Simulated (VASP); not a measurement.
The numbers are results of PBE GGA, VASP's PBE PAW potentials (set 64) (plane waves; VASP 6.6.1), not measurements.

A VASP calculation is set up with these files.

INCAR:
```
! general
SYSTEM   =  Re
PREC     =  Accurate
ENCUT    =  480
LREAL    =  .False.   ! projection in real space or not
LASPH    =  .True.   ! aspherical one-centre terms

! electronic loop
EDIFF    =  1E-7
NELM     =  100   ! most electronic steps
ALGO     =  Normal   ! blocked Davidson
LMAXMIX  =  6   ! l cut-off of mixed one-centre charges

! smearing
ISMEAR   =  1   ! Methfessel-Paxton
SIGMA    =  0.1

! functional
GGA      =  PE

! ions
ISIF     =  2   ! forces and stress, cell fixed

! output
LWAVE    =  .False.
LCHARG   =  .False.
```

**POSCAR**
```
Re
2.7722530
  0.5000000615  -0.8660254684   0.0000000000
  0.5000000615   0.8660254684   0.0000000000
  0.0000000000   0.0000000000   1.6180454807
Re
2
Cartesian
  0.5000000615   0.2886757335   0.4045113702
  0.5000000615  -0.3247474772   1.2135341106
```

### KPOINTS
```
Automatic mesh
0
Gamma
14 14 8
0 0 0
```

POTCAR, in this order: Re (PBE.64 set). Program: vasp_std.

What VASP printed:

File OSZICAR:
```
       N       E                     dE             d eps       ncg     rms          rms(c)
DAV:   1     0.259545555413E+02    0.25955E+02   -0.66983E+03 11555   0.151E+03
DAV:   2    -0.203809756848E+02   -0.46336E+02   -0.40113E+02 10189   0.319E+02
DAV:   3    -0.259238953717E+02   -0.55429E+01   -0.45552E+01 10821   0.218E+02
DAV:   4    -0.262358996069E+02   -0.31200E+00   -0.27137E+00 11492   0.231E+01
DAV:   5    -0.262497526201E+02   -0.13853E-01   -0.12735E-01 11080   0.302E+00    0.417E+01
DAV:   6    -0.251939015597E+02    0.10559E+01   -0.10657E+00 11649   0.322E+01    0.167E+01
DAV:   7    -0.248436679854E+02    0.35023E+00   -0.72758E-01 12152   0.255E+01    0.694E-01
DAV:   8    -0.248299869228E+02    0.13681E-01   -0.12353E-02 12397   0.159E+00    0.263E-01
DAV:   9    -0.248294643678E+02    0.52255E-03   -0.37253E-04 11874   0.171E-01    0.396E-02
DAV:  10    -0.248294790712E+02   -0.14703E-04   -0.53694E-05 10646   0.664E-02    0.550E-03
DAV:  11    -0.248294778801E+02    0.11911E-05   -0.94526E-07  9827   0.179E-02    0.255E-03
DAV:  12    -0.248294770457E+02    0.83438E-06   -0.40680E-08  5695   0.584E-03    0.578E-04
DAV:  13    -0.248294770404E+02    0.52765E-08   -0.16683E-08  5610   0.466E-03
   1 F= -.24829477E+02 E0= -.24829700E+02  d E =0.668265E-03
```

### OUTCAR
```
------------------------ aborting loop because EDIFF is reached ----------------------------------------
  FORCE on cell =-STRESS in cart. coord.  units (eV):
  Direction    XX          YY          ZZ          XY          YZ          ZX
  --------------------------------------------------------------------------------------
  Total        0.4343175     -0.2177774     -0.0444428     -0.0000000     -0.0000000      0.0000000
  in kB       23.3076181    -11.6870107     -2.3850177     -0.0000000     -0.0000000      0.0000000
  external PRESSURE =       3.0785299 kB  Pullay stress =       0.0000000 kB
  volume of cell :       29.86
      direct lattice vectors                 reciprocal lattice vectors
     1.386126670 -2.400841703  0.000000000     0.360717394 -0.208260294  0.000000000
     1.386126670  2.400841703  0.000000000     0.360717394  0.208260294  0.000000000
     0.000000000  0.000000000  4.485631438     0.000000000  0.000000000  0.222934054
 POSITION                                       TOTAL-FORCE (eV/Angst)
 -----------------------------------------------------------------------------------
      1.38613      0.80028      1.12141         0.000000     -0.475808      0.000000
      1.38613     -0.90028      3.36422         0.000000      0.475808      0.000000
 -----------------------------------------------------------------------------------
    total drift:                                0.000000     -0.000000      0.000000
  FREE ENERGIE OF THE ION-ELECTRON SYSTEM (eV)
  ---------------------------------------------------
  free  energy   TOTEN  =       -24.8294770404 eV

  energy  without entropy=      -24.8301453052  energy(sigma->0) =      -24.82969980
```
(Selected blocks of OUTCAR.)

OUTCAR:
```
 val. band max:        7.6978755385   @ k =  -0.4286   0.4286   0.1250

 cond. band min:       7.7227450341   @ k =  -0.2143   0.2143   0.0000


 Fermi energy:         7.7162698468

 k-point     1 :       0.0000    0.0000    0.0000
  band No.  band energies     occupation
      1      -2.0576      2.00000
      2       1.1918      2.00000
      3       6.0227      2.00000
      4       6.0911      2.00000
      5       6.2688      2.00000
      6       6.9679      2.00000
      7       7.0972      2.00000
      8       7.5979      2.07038
      9       8.2314     -0.00000
     10       8.3169     -0.00000
     11      10.5636      0.00000

 k-point     2 :       0.0714    0.0000    0.0000
  band No.  band energies     occupation
      1      -1.8515      2.00000
      2       1.3889      2.00000
      3       5.6319      2.00000
      4       6.3620      2.00000
      5       6.4614      2.00000
      6       6.9577      2.00000
      7       7.1856      2.00000
      8       7.2969      2.00000
      9       7.7632      0.29458
     10       8.0793     -0.00000
     11      10.8110      0.00000

 k-point     3 :      -0.0714    0.0714    0.0000
  band No.  band energies     occupation
      1      -1.8530      2.00000
      2       1.3783      2.00000
      3       5.7155      2.00000
      4       6.2798      2.00000
      5       6.4836      2.00000
      6       6.8553      2.00000
      7       7.2737      2.00000
      8       7.3745      2.00001
      9       7.4707      2.00282
     10       8.2175     -0.00000
     11      11.5227      0.00000

 k-point     4 :       0.1429    0.0000    0.0000
  band No.  band energies     occupation
      1      -1.2615      2.00000
      2       1.9183      2.00000
      3       5.0946      2.00000
      4       6.1973      2.00000
      5       6.3490      2.00000
      6       6.9684      2.00000
      7       7.1289      2.00000
      8       7.3375      2.00000
      9       7.6533      1.86585
...
```

Unless said otherwise, spin-orbit coupling is left out, though it shifts the bands of the heavy elements here.

The compound is Re in the hcp structure. This cell was strained or had an atom moved on purpose.
